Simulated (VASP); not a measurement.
Magnetocrystalline anisotropy of NiO (rock salt, AFM-II order) from spin-orbit runs on the fixed collinear density, with SAXIS along Cartesian [0 0 1] and [1 0 0].

Input:

```
NiO
1.0
    4.19742     2.09868     2.09868
    2.09868     4.19742     2.09868
    2.09868     2.09868     4.19742
Ni O
2 2
Cartesian
  0.00000   0.00000   0.00000
  4.19739   4.19739   4.19739
  2.09869   2.09869   2.09869
  6.29608   6.29608   6.29608
```

Calculation: PBE GGA + U (Dudarev) with spin-orbit coupling, VASP's PBE PAW potentials (set 64) (plane waves; VASP). Settings: 520 eV cut-off, 10×10×10 Γ-centred mesh, tetrahedra with Blöchl corrections, potentials Ni O, U − J: Ni 6.20 eV.

Such energies are good to about 0.2 meV per cell.

Which of the two axes is easier, and by how much?

Neither. The two differ by 0.00 meV per cell, as symmetry demands: the threefold axis along [1 1 1], which the AFM-II order keeps, turns one into the other. This says nothing about the anisotropy between [1 1 1] and the plane normal to it.

The compound is NiO in the rock salt, AFM-II order structure. It was relaxed first.
